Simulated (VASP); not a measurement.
# Lattice vibrations of CsSnI3

How does the lattice of CsSnI3 vibrate? The start is a cell from a database of measured crystal structures.

Program: VASP 6.6.1. Level of theory: LDA; plane waves and PAW (Cs_sv, I, Sn). Results are calculated unless marked as measured.

The database entry behind the starting cell lists a temperature of 500 K, so it need not match the best structure at ambient conditions.

### Step 1. The starting structure

Symmetry: Pm-3m, No. 221, cubic system. The conventional cell has a = 6.206 Å, b = 6.206 Å, c = 6.206 Å, α = 90.00°, β = 90.00°, γ = 90.00°. Nearest to Cs lie 12 I at 4.39 Å. Nearest to I lie 2 Sn at 3.10 Å and 4 Cs at 4.39 Å. Sn has 6 I at 3.10 Å nearest. Farther neighbours and most contacts between anions are not listed.

Structure file:

```cif
data_structure
_symmetry_space_group_name_H-M 'Pm-3m'
_symmetry_Int_Tables_number 221
_cell_length_a 6.2057
_cell_length_b 6.2057
_cell_length_c 6.2057
_cell_angle_alpha 90.000
_cell_angle_beta 90.000
_cell_angle_gamma 90.000
_cell_volume 238.99
loop_
_atom_site_label
_atom_site_type_symbol
_atom_site_symmetry_multiplicity
_atom_site_Wyckoff_symbol
_atom_site_fract_x
_atom_site_fract_y
_atom_site_fract_z
_atom_site_occupancy
Cs1 Cs 1 a 0.00000 0.00000 0.00000 1
I1 I 3 c 0.50000 0.50000 0.00000 1
Sn1 Sn 1 b 0.50000 0.50000 0.50000 1
```

### Step 2. Relax the host

Cell and atoms are relaxed first, so that later runs start from this functional's own cell.

Input file INCAR:

```
SYSTEM = CsSnI3
PREC = Accurate
ENCUT = 350
EDIFF = 1E-06
NELM = 120
ISMEAR = 0
SIGMA = 0.05
LREAL = .FALSE.
ALGO = Normal
GGA = CA
NBANDS = 23
LORBIT = 11
LWAVE = .FALSE.
LCHARG = .FALSE.
KPAR = 2
NCORE = 2
LASPH = .TRUE.
IBRION = 2
NSW = 40
ISIF = 3
EDIFFG = -0.02
POTIM = 0.4
```

Input file POSCAR:

```
CsSnI3
1.0
    6.2057000000      0.0000000000      0.0000000000
    0.0000000000      6.2057000000      0.0000000000
    0.0000000000      0.0000000000      6.2057000000
Cs I Sn
1 3 1
Direct
    0.0000000000      0.0000000000      0.0000000000
    0.5000000000      0.5000000000      0.0000000000
    0.5000000000      0.0000000000      0.5000000000
    0.0000000000      0.5000000000      0.5000000000
    0.5000000000      0.5000000000      0.5000000000
```

Input file KPOINTS:

```
Automatic mesh
0
Gamma
3 3 3
0 0 0
```

Potentials, in the order of the species: Cs_sv, I and Sn (LDA family, release 64).

Launch:

```
$ mpirun -np 4 vasp_std
```

Log:

```text
[banner, memory and clock lines left out]
running    4 mpi-ranks, on    1 nodes
 distrk:  each k-point on    2 cores,    2 groups
 distr:  one band on    2 cores,    1 groups

 POSCAR found type information on POSCAR CsI Sn
 POSCAR found :  3 types and       5 ions
 LDA part: xc-table for (Slater(with rela. corr.)+CA(PZ))
 , standard interpolation
 POSCAR, INCAR and KPOINTS ok, starting setup
 FFT: planning ... GRIDC
 FFT: planning ... GRID_SOFT
 FFT: planning ... GRID
 WAVECAR not read
 entering main loop
       N       E                     dE             d eps       ncg     rms          rms(c)
DAV:   1     0.166998753336E+03    0.16700E+03   -0.10072E+04   184   0.875E+02
DAV:   2    -0.432093122064E+00   -0.16743E+03   -0.16356E+03   250   0.159E+02
DAV:   3    -0.161412381949E+02   -0.15709E+02   -0.15677E+02   240   0.566E+01
DAV:   4    -0.164804058012E+02   -0.33917E+00   -0.33910E+00   251   0.987E+00
DAV:   5    -0.164834109659E+02   -0.30052E-02   -0.30048E-02   233   0.972E-01    0.449E+00
DAV:   6    -0.162741186127E+02    0.20929E+00   -0.31688E-01   219   0.200E+00    0.289E+00
DAV:   7    -0.162384735053E+02    0.35645E-01   -0.19513E-01   226   0.159E+00    0.851E-01
DAV:   8    -0.162360704245E+02    0.24031E-02   -0.25427E-02   219   0.646E-01    0.152E-01
DAV:   9    -0.162358514539E+02    0.21897E-03   -0.19845E-03   233   0.197E-01    0.492E-02
DAV:  10    -0.162358127952E+02    0.38659E-04   -0.16364E-04   234   0.605E-02    0.273E-02
DAV:  11    -0.162358024783E+02    0.10317E-04   -0.12620E-04   226   0.482E-02    0.227E-02
DAV:  12    -0.162358000388E+02    0.24395E-05   -0.13075E-05   226   0.161E-02    0.164E-02
DAV:  13    -0.162357994045E+02    0.63424E-06   -0.21153E-06   172   0.522E-03
   1 F= -.16235799E+02 E0= -.16235799E+02  d E =-.162358E+02
 curvature:   0.00 expect dE= 0.000E+00 dE for cont linesearch  0.000E+00
 trial: gam= 0.00000 g(F)=  0.000E+00 g(S)=  0.175E+00 ort = 0.000E+00 (trialstep = 0.100E+01)
 search vector abs. value=  0.175E+00
 bond charge predicted
       N       E                     dE             d eps       ncg     rms          rms(c)
DAV:   1    -0.170508717986E+02   -0.81507E+00   -0.13057E+01   219   0.148E+01    0.425E+00
DAV:   2    -0.165021089525E+02    0.54876E+00   -0.92614E-01   205   0.413E+00    0.167E+00
DAV:   3    -0.163724438959E+02    0.12967E+00   -0.42521E-01   184   0.247E+00    0.994E-01
DAV:   4    -0.163676032595E+02    0.48406E-02   -0.95734E-03   236   0.526E-01    0.894E-01
DAV:   5    -0.163640116485E+02    0.35916E-02   -0.10360E-02   212   0.422E-01    0.100E-01
DAV:   6    -0.163639617081E+02    0.49940E-04   -0.86246E-04   198   0.130E-01    0.504E-02
DAV:   7    -0.163639630428E+02   -0.13347E-05   -0.56177E-05   234   0.333E-02    0.159E-02
DAV:   8    -0.163639607830E+02    0.22599E-05   -0.80327E-06   198   0.125E-02    0.611E-03
DAV:   9    -0.163639607470E+02    0.35956E-07   -0.15686E-06   138   0.475E-03
   2 F= -.16363961E+02 E0= -.16363961E+02  d E =-.128161E+00
 trial-energy change:   -0.128161  1 .order   -0.125122   -0.175192   -0.075052
 step:   1.5819(harm=  1.7495)  dis= 0.00000  next Energy=   -16.386394 (dE=-0.151E+00)
 bond charge predicted
       N       E                     dE             d eps       ncg     rms          rms(c)
DAV:   1    -0.166241090593E+02   -0.26015E+00   -0.44862E+00   219   0.866E+00    0.247E+00
DAV:   2    -0.164366337889E+02    0.18748E+00   -0.31818E-01   205   0.243E+00    0.101E+00
DAV:   3    -0.163914926836E+02    0.45141E-01   -0.14443E-01   184   0.145E+00    0.576E-01
DAV:   4    -0.163897231902E+02    0.17695E-02   -0.33187E-03   236   0.307E-01    0.551E-01
DAV:   5    -0.163885112358E+02    0.12120E-02   -0.31558E-03   219   0.235E-01    0.680E-02
DAV:   6    -0.163884999455E+02    0.11290E-04   -0.27119E-04   198   0.726E-02    0.285E-02
DAV:   7    -0.163885003558E+02   -0.41033E-06   -0.21897E-05   205   0.203E-02    0.113E-02
DAV:   8    -0.163884993384E+02    0.10174E-05   -0.41021E-06   184   0.890E-03    0.372E-03
DAV:   9    -0.163884993443E+02   -0.58940E-08   -0.48503E-07    92   0.300E-03
   3 F= -.16388499E+02 E0= -.16388499E+02  d E =-.152700E+00
 curvature:  -0.83 expect dE=-0.161E-03 dE for cont linesearch -0.161E-03
 trial: gam=-0.03211 g(F)=  0.313E-66 g(S)=  0.193E-03 ort = 0.582E-02 (trialstep = 0.112E+01)
 search vector abs. value=  0.213E-06
 reached required accuracy - stopping structural energy minimisation
```

Run time: 7 s. Hardware: 4 MPI ranks of Intel Xeon Platinum 8488C (Sapphire Rapids), shared host; peak memory 0.63 GiB.

The logs omit lines about the potential files and the build; timing stands in the text.

From OUTCAR (step 2):

```text
ion  position               nearest neighbor table
   1  0.000  0.000  0.000-
   2  0.500  0.500  0.000-   5 3.10   5 3.10
   3  0.500  0.000  0.500-   5 3.10   5 3.10
   4  0.000  0.500  0.500-   5 3.10   5 3.10
   5  0.500  0.500  0.500-   2 3.10   3 3.10   4 3.10   2 3.10   3 3.10   4 3.10

  LATTYP: Found a simple cubic cell.
 ALAT       =     6.2057000000

 Subroutine GETGRP returns: Found 48 space group operations
 (whereof 48 operations were pure point group operations)

The static configuration has the point symmetry O_h .

 Found      4 irreducible k-points:

   k-points           NKPTS =      4   k-points in BZ     NKDIM =      4   number of bands    NBANDS=     23

   dimension x,y,z NGX =    40 NGY =   40 NGZ =   40
   dimension x,y,z NGXF=    80 NGYF=   80 NGZF=   80

   ENCUT  =  350.0 eV  25.72 Ry    5.07 a.u.   9.47  9.47  9.47*2*pi/ulx,y,z

   NELECT =      34.0000    total number of electrons

 k-points in reciprocal lattice and weights: Automatic mesh
   0.00000000  0.00000000  0.00000000       0.037
   0.33333333  0.00000000  0.00000000       0.222
   0.33333333  0.33333333  0.00000000       0.444
   0.33333333  0.33333333  0.33333333       0.296

 average (electrostatic) potential at core
       1 -47.5735       2 -93.7289       3 -93.7289       4 -93.7289       5 -46.8437

 E-fermi :   2.0233

 k-point     1 :       0.0000    0.0000    0.0000
  band No.  band energies     occupation
    ...
     13       0.6504      2.00000
     14       0.6504      2.00000
     15       0.8768      2.00000
     16       0.8768      2.00000
     17       0.8768      2.00000
     18       5.0715      0.00000
     19       5.8517      0.00000
     20       5.8517      0.00000
     21       6.2639      0.00000
     22       6.2639      0.00000
    ...

 k-point     2 :       0.3333    0.0000    0.0000
  band No.  band energies     occupation
    ...
     13       0.4386      2.00000
     14       0.4702      2.00000
     15       0.7306      2.00000
     16       0.7306      2.00000
     17       1.1321      2.00000
     18       5.4320      0.00000
     19       6.2369      0.00000
     20       6.5637      0.00000
     21       6.6636      0.00000
     22       6.8006      0.00000
    ...

 k-point     3 :       0.3333    0.3333    0.0000
  band No.  band energies     occupation
    ...
     13       0.3382      2.00000
     14       0.4316      2.00000
     15       0.6361      2.00000
     16       1.1490      2.00000
     17       1.5568      2.00000
     18       5.1483      0.00000
     19       5.4161      0.00000
     20       6.7411      0.00000
     21       7.0433      0.00000
     22       7.3603      0.00000
    ...

  Total       -0.0913521     -0.0913521     -0.0913521     -0.0000000     -0.0000000      0.0000000
  in kB       -0.6785242     -0.6785242     -0.6785242     -0.0000000     -0.0000000      0.0000000
  external PRESSURE =      -0.6785242 kB  Pullay stress =       0.0000000 kB

  energy-cutoff  :      350.00
  volume of cell :      215.71
      direct lattice vectors                 reciprocal lattice vectors
     5.997284264  0.000000000  0.000000000     0.166742138 -0.000000000  0.000000000
     0.000000000  5.997284264  0.000000000    -0.000000000  0.166742138  0.000000000
    -0.000000000 -0.000000000  5.997284264    -0.000000000 -0.000000000  0.166742138

 POSITION                                       TOTAL-FORCE (eV/Angst)
 -----------------------------------------------------------------------------------
      0.00000      0.00000      0.00000         0.000000      0.000000      0.000000
      2.99864      2.99864      0.00000         0.000000      0.000000      0.000000
      2.99864     -0.00000      2.99864        -0.000000     -0.000000      0.000000
      0.00000      2.99864      2.99864        -0.000000     -0.000000      0.000000
      2.99864      2.99864      2.99864        -0.000000      0.000000      0.000000
 -----------------------------------------------------------------------------------
    total drift:                                0.000000     -0.000000     -0.000000

  FREE ENERGIE OF THE ION-ELECTRON SYSTEM (eV)
  ---------------------------------------------------
  free  energy   TOTEN  =       -16.3884993443 eV

  energy  without entropy=      -16.3884993443  energy(sigma->0) =      -16.38849934

 reached required accuracy - stopping structural energy minimisation

 total charge
# of ion       s       p       d       tot
------------------------------------------
    1        1.836   4.682   0.018   6.536
    2        1.519   2.777   0.018   4.314
    3        1.519   2.777   0.018   4.314
    4        1.519   2.777   0.018   4.314
    5        1.619   1.152   0.150   2.921
--------------------------------------------------
tot          8.012  14.164   0.221  22.397

[... 1 further part left out ...]
```

CONTCAR:

```
CsSnI3
   1.00000000000000
     5.9972842635509291    0.0000000000000000    0.0000000000000000
     0.0000000000000000    5.9972842635509291    0.0000000000000000
    -0.0000000000000000   -0.0000000000000000    5.9972842635509291
  Cs              I               Sn
     1     3     1
Direct
     0.0000000000000000    0.0000000000000000    0.0000000000000000
     0.5000000000000000    0.5000000000000000    0.0000000000000000
     0.5000000000000000    0.0000000000000000    0.5000000000000000
     0.0000000000000000    0.5000000000000000    0.5000000000000000
     0.5000000000000000    0.5000000000000000    0.5000000000000000
```

The gap is read on the k-mesh alone, so it is an upper bound where the band edges lie off the mesh. After so large a change of volume the plane waves of the start cell no longer fit, so the final stress carries a basis-set error. The data set Sn keeps the semicore shell frozen, which is cheaper and a little less accurate. The run keeps the 48 symmetry operations of its start, so it cannot find a distortion of lower symmetry.

Relaxation path:

```tsv
step	energy less that of the first step (eV)	largest force (eV/Å)	pressure (GPa)	volume (Å³)
1	0.0000	0.0000	-1.84	238.99
2	-0.1282	0.0000	-0.84	224.08
3	-0.1527	0.0000	-0.07	215.71
```

```tsv
conventional cell, symmetrised	before	after	change
a (Å)	6.206	5.997	-3.4 %
b (Å)	6.206	5.997	-3.4 %
c (Å)	6.206	5.997	-3.4 %
volume (Å³/atom)	47.80	43.14	-9.7 %
```

Final coordinates:

```xyz
5
Lattice="5.9973 0.0000 0.0000 0.0000 5.9973 0.0000 0.0000 0.0000 5.9973" Properties=species:S:1:pos:R:3 pbc="T T T"
Cs    0.0000    0.0000    0.0000
I     2.9986    2.9986    0.0000
I     2.9986    0.0000    2.9986
I     0.0000    2.9986    2.9986
Sn    2.9986    2.9986    2.9986
```

A gap read on the k-mesh alone can miss the band edges.

This step gave:

```yaml
electronic_cycles: 31
electrons: 34
free_energy_toten: -16.39 eV
fermi_energy: 2.023 eV
pressure: -0.06785 GPa
labelled_metallic_from_the_levels_on_this_mesh: no
gap_on_the_k_mesh: 3.144 eV
least_direct_gap_on_the_k_mesh: 3.144 eV
```

The run ended after 3 ionic steps, 0.153 eV below its first step, once forces and stress met EDIFFG = -0.02.

### Step 3. Relax the host again, on a new basis

The volume changed by more than 5 %, so the plane waves of the start no longer fit; a second relaxation removes that error.

INCAR, as its differences from that of step 2:

```diff
@@ -18,3 +18,3 @@
 IBRION = 2
-NSW = 40
+NSW = 30
 ISIF = 3
```

POSCAR, as its differences from that of step 2:

```diff
@@ -2,5 +2,5 @@
 1.0
-    6.2057000000      0.0000000000      0.0000000000
-    0.0000000000      6.2057000000      0.0000000000
-    0.0000000000      0.0000000000      6.2057000000
+    5.9972842636      0.0000000000      0.0000000000
+    0.0000000000      5.9972842636      0.0000000000
+    0.0000000000      0.0000000000      5.9972842636
 Cs I Sn
```

KPOINTS is that of step 2.

Launch:

```
$ mpirun -np 4 vasp_std
```

Log:

```text
[... set-up lines as in an earlier step ...]
 entering main loop
       N       E                     dE             d eps       ncg     rms          rms(c)
DAV:   1     0.160703237398E+03    0.16070E+03   -0.10064E+04   184   0.877E+02
DAV:   2    -0.173883505997E+01   -0.16244E+03   -0.15640E+03   259   0.161E+02
DAV:   3    -0.162553190571E+02   -0.14516E+02   -0.14481E+02   240   0.533E+01
DAV:   4    -0.165492257800E+02   -0.29391E+00   -0.29382E+00   258   0.921E+00
DAV:   5    -0.165517000410E+02   -0.24743E-02   -0.24741E-02   233   0.869E-01    0.570E+00
DAV:   6    -0.164157534574E+02    0.13595E+00   -0.19941E-01   219   0.164E+00    0.366E+00
DAV:   7    -0.163897574888E+02    0.25996E-01   -0.17032E-01   212   0.152E+00    0.585E-01
DAV:   8    -0.163866792710E+02    0.30782E-02   -0.25394E-02   219   0.644E-01    0.197E-01
DAV:   9    -0.163867247830E+02   -0.45512E-04   -0.90484E-04   219   0.140E-01    0.925E-02
DAV:  10    -0.163866853605E+02    0.39422E-04   -0.64100E-04   226   0.963E-02    0.422E-02
DAV:  11    -0.163866558252E+02    0.29535E-04   -0.15055E-04   233   0.548E-02    0.676E-03
DAV:  12    -0.163866560603E+02   -0.23512E-06   -0.11932E-05   226   0.146E-02    0.872E-03
DAV:  13    -0.163866558839E+02    0.17647E-06   -0.61218E-07   162   0.364E-03
   1 F= -.16386656E+02 E0= -.16386656E+02  d E =-.163867E+02
 curvature:   0.00 expect dE= 0.000E+00 dE for cont linesearch  0.000E+00
 trial: gam= 0.00000 g(F)=  0.000E+00 g(S)=  0.190E-03 ort = 0.000E+00 (trialstep = 0.100E+01)
 search vector abs. value=  0.190E-03
 reached required accuracy - stopping structural energy minimisation
```

It took 4 s on 4 MPI ranks; peak memory 0.6 GiB; 9.6 s of CPU time.

OUTCAR, selected parts (step 3):

```text
  LATTYP: Found a simple cubic cell.
 ALAT       =     5.9972842636

The static configuration has the point symmetry O_h .

 Found      4 irreducible k-points:

   ENCUT  =  350.0 eV  25.72 Ry    5.07 a.u.   9.15  9.15  9.15*2*pi/ulx,y,z

   NELECT =      34.0000    total number of electrons

 E-fermi :   2.0233

 k-point     1 :       0.0000    0.0000    0.0000
  band No.  band energies     occupation
    ...
     13       0.6503      2.00000
     14       0.6503      2.00000
     15       0.8766      2.00000
     16       0.8766      2.00000
     17       0.8766      2.00000
     18       5.0715      0.00000
     19       5.8517      0.00000
     20       5.8517      0.00000
     21       6.2639      0.00000
     22       6.2639      0.00000
    ...

 k-point     2 :       0.3333    0.0000    0.0000
  band No.  band energies     occupation
    ...
     13       0.4384      2.00000
     14       0.4701      2.00000
     15       0.7304      2.00000
     16       0.7304      2.00000
     17       1.1320      2.00000
     18       5.4320      0.00000
     19       6.2369      0.00000
     20       6.5637      0.00000
     21       6.6636      0.00000
     22       6.8006      0.00000
    ...

  Total       -0.0905854     -0.0905854     -0.0905854     -0.0000000      0.0000000     -0.0000000
  in kB       -0.6728290     -0.6728290     -0.6728290     -0.0000000      0.0000000     -0.0000000
  external PRESSURE =      -0.6728290 kB  Pullay stress =       0.0000000 kB

  energy-cutoff  :      350.00
  volume of cell :      215.71
      direct lattice vectors                 reciprocal lattice vectors
     5.997284264  0.000000000  0.000000000     0.166742138  0.000000000  0.000000000
     0.000000000  5.997284264  0.000000000     0.000000000  0.166742138  0.000000000
     0.000000000  0.000000000  5.997284264     0.000000000  0.000000000  0.166742138

 POSITION                                       TOTAL-FORCE (eV/Angst)
 -----------------------------------------------------------------------------------
      0.00000      0.00000      0.00000         0.000000      0.000000      0.000000
      2.99864      2.99864      0.00000         0.000000      0.000000      0.000000
      2.99864      0.00000      2.99864         0.000000      0.000000      0.000000
      0.00000      2.99864      2.99864         0.000000      0.000000      0.000000
      2.99864      2.99864      2.99864         0.000000      0.000000      0.000000
 -----------------------------------------------------------------------------------
    total drift:                                0.000000     -0.000000     -0.000000

  FREE ENERGIE OF THE ION-ELECTRON SYSTEM (eV)
  ---------------------------------------------------
  free  energy   TOTEN  =       -16.3866558839 eV

  energy  without entropy=      -16.3866558839  energy(sigma->0) =      -16.38665588

 total charge
# of ion       s       p       d       tot
------------------------------------------
    1        1.836   4.682   0.018   6.536
    2        1.519   2.777   0.018   4.314
    3        1.519   2.777   0.018   4.314
    4        1.519   2.777   0.018   4.314
    5        1.619   1.152   0.150   2.921
--------------------------------------------------
tot          8.013  14.164   0.221  22.398

[... 5 parts as in an earlier step ...]

[... 4 further parts left out ...]
```

Little changed from the start: no atom moved by 0.005 Å and no cell edge by 0.1 %.

Numbers from this step:

| Property | Result |
| --- | --- |
| electronic cycles | 13 |
| pressure | -0.06728 GPa |
| gap on the k-mesh | 3.145 eV |
| least direct gap on the k-mesh | 3.145 eV |

The start already met the threshold, so nothing moved.

(Continued in part 2 of 6.)

[Lines on the potential files, build, host, timing and source positions are cut from VASP's logs without a mark.]

[Logs are printed without paths, hosts, clocks, repeated set-up lines and the standing remarks that a program may print on its own settings, such as how far it seeks lower states.]

[Hosts, paths, dates, database ids (printed as entryN), source tags and the programs' standing remarks are cut or masked in the printed files.]

[Runs that stopped without an error message from VASP are left out.]
